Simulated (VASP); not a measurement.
OSZICAR of a VASP run on MoSe$_{2}$:

OSZICAR:
```
       N       E                     dE             d eps       ncg     rms          rms(c)
DAV:   1     0.427434286150E+03    0.42743E+03   -0.25526E+04  1650   0.113E+03
DAV:   2    -0.359682342873E+02   -0.46340E+03   -0.45253E+03  2162   0.245E+02
DAV:   3    -0.814092726724E+02   -0.45441E+02   -0.44816E+02  1919   0.803E+01
DAV:   4    -0.838530737055E+02   -0.24438E+01   -0.24358E+01  2428   0.178E+01
DAV:   5    -0.839033979032E+02   -0.50324E-01   -0.50263E-01  2241   0.272E+00    0.376E+01
DAV:   6    -0.812399652645E+02    0.26634E+01   -0.33369E+01  2267   0.186E+01    0.120E+01
DAV:   7    -0.808901847581E+02    0.34978E+00   -0.27979E+01  2081   0.185E+01    0.118E+01
DAV:   8    -0.797455440533E+02    0.11446E+01   -0.49765E+00  2198   0.805E+00    0.255E+00
DAV:   9    -0.797612095465E+02   -0.15665E-01   -0.77171E-01  2483   0.305E+00    0.941E-01
DAV:  10    -0.797489472115E+02    0.12262E-01   -0.73314E-02  2379   0.988E-01    0.332E-01
DAV:  11    -0.797485260626E+02    0.42115E-03   -0.66493E-03  2293   0.332E-01    0.116E-01
DAV:  12    -0.797482342812E+02    0.29178E-03   -0.16254E-03  2310   0.192E-01    0.553E-02
DAV:  13    -0.797481986705E+02    0.35611E-04   -0.25633E-04  2102   0.655E-02    0.394E-02
DAV:  14    -0.797481997605E+02   -0.10900E-05   -0.87739E-05  1908   0.349E-02
   1 F= -.84985038E+02 E0= -.84985038E+02  d E =-.849850E+02
       N       E                     dE             d eps       ncg     rms          rms(c)
DAV:   1    -0.797512913162E+02   -0.30926E-02   -0.22883E-01  1762   0.202E+00    0.327E-01
DAV:   2    -0.797488696475E+02    0.24217E-02   -0.16055E-02  2036   0.475E-01    0.167E-01
DAV:   3    -0.797482322092E+02    0.63744E-03   -0.38292E-03  2174   0.264E-01    0.159E-01
DAV:   4    -0.797479251916E+02    0.30702E-03   -0.78870E-04  2036   0.102E-01    0.934E-02
DAV:   5    -0.797478808412E+02    0.44350E-04   -0.44540E-04  2326   0.667E-02    0.291E-02
DAV:   6    -0.797478924236E+02   -0.11582E-04   -0.58930E-05  1812   0.310E-02    0.238E-02
DAV:   7    -0.797479082018E+02   -0.15778E-04   -0.20659E-05  1425   0.180E-02    0.863E-03
DAV:   8    -0.797479275844E+02   -0.19383E-04   -0.55472E-06  1260   0.881E-03    0.440E-03
DAV:   9    -0.797479530121E+02   -0.25428E-04   -0.58651E-06  1249   0.801E-03    0.338E-03
DAV:  10    -0.797479711754E+02   -0.18163E-04   -0.29334E-06  1187   0.516E-03    0.338E-03
DAV:  11    -0.797479865964E+02   -0.15421E-04   -0.17948E-06  1187   0.380E-03    0.210E-03
DAV:  12    -0.797479963712E+02   -0.97748E-05   -0.12643E-06  1171   0.307E-03
   2 F= -.84986555E+02 E0= -.84986555E+02  d E =-.151708E-02
       N       E                     dE             d eps       ncg     rms          rms(c)
DAV:   1    -0.797491744848E+02   -0.11879E-02   -0.20266E-02  1737   0.600E-01    0.965E-02
DAV:   2    -0.797489635999E+02    0.21088E-03   -0.13322E-03  2038   0.139E-01    0.493E-02
DAV:   3    -0.797489104826E+02    0.53117E-04   -0.32086E-04  2158   0.766E-02    0.470E-02
DAV:   4    -0.797488824353E+02    0.28047E-04   -0.65403E-05  1817   0.294E-02    0.270E-02
DAV:   5    -0.797488805717E+02    0.18636E-05   -0.34092E-05  1598   0.195E-02
   3 F= -.84986932E+02 E0= -.84986932E+02  d E =-.189339E-02
```

Question: Which electronic solver shows in the log?

Answer: It is blocked Davidson (ALGO = Normal, or the opening steps of other solvers). The INCAR had ALGO = Normal.

Question: Can the final energy be trusted as converged?

Answer: The run converged for its fixed cell volume. The ions and cell shape relaxed (ISIF = 4), with only the total volume, vacuum included, held. The vacuum can take up any change in the sheet's area, so the sheet could still relax to its own in-plane lattice constant. It stopped with EDIFF = 1E-5, NELM = 100, NSW = 60 and EDIFFG = -0.03 after 3 ionic steps (PBE GGA with D3 dispersion (Becke-Johnson damping), plane waves, VASP's PBE PAW potentials (set 64)).

The cell is a sheet of four layers (12 atoms) with vacuum, built from MoSe2 (2H layered).
